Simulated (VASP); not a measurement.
OSZICAR of a VASP run on AuZn (CsCl type):

**OSZICAR**
```
       N       E                     dE             d eps       ncg     rms          rms(c)
DAV:   1     0.124591530674E+03    0.12459E+03   -0.11539E+04  2568   0.193E+03
DAV:   2    -0.135512989178E+01   -0.12595E+03   -0.12186E+03  2667   0.339E+02
DAV:   3    -0.516394657075E+01   -0.38088E+01   -0.37960E+01  3038   0.682E+01
DAV:   4    -0.518793975985E+01   -0.23993E-01   -0.23991E-01  2954   0.479E+00
DAV:   5    -0.518821442077E+01   -0.27466E-03   -0.27466E-03  3094   0.517E-01    0.858E+00
DAV:   6    -0.476767825263E+01    0.42054E+00   -0.14480E+00  2583   0.144E+01    0.544E+00
DAV:   7    -0.474184757377E+01    0.25831E-01   -0.36525E-02  3291   0.418E+00    0.287E+00
DAV:   8    -0.473376898448E+01    0.80786E-02   -0.94293E-03  2916   0.116E+00    0.137E-01
DAV:   9    -0.473379324483E+01   -0.24260E-04   -0.35611E-04  2873   0.243E-01    0.713E-02
DAV:  10    -0.473380555626E+01   -0.12311E-04   -0.40337E-05  3216   0.117E-01    0.170E-02
DAV:  11    -0.473380566940E+01   -0.11314E-06   -0.10652E-05  2744   0.800E-02    0.348E-03
DAV:  12    -0.473380562860E+01    0.40792E-07   -0.21212E-07  1442   0.116E-02
   1 F= -.37609106E+01 E0= -.37608051E+01  d E =-.376091E+01
```

Question: Which electronic solver shows in the log?

Answer: It is blocked Davidson (ALGO = Normal, or the opening steps of other solvers). The INCAR had ALGO = Normal.

Question: Can the final energy be trusted as converged?

Answer: Self-consistency was reached. It stopped with EDIFF = 1E-6, NELM = 100, NSW = 40 and EDIFFG = -0.02 after 1 ionic step (PBE GGA, plane waves, VASP's PBE PAW potentials (set 64)).

The compound is AuZn in the CsCl type structure. This run relaxes it under an external pressure of 5 GPa (PSTRESS = 50), so the F on the last line is an enthalpy: it includes the pressure–volume term, which the energy of -4.7338 eV on the last DAV line does not. The electron count is odd and the run is not spin-polarised, which forces a metal.
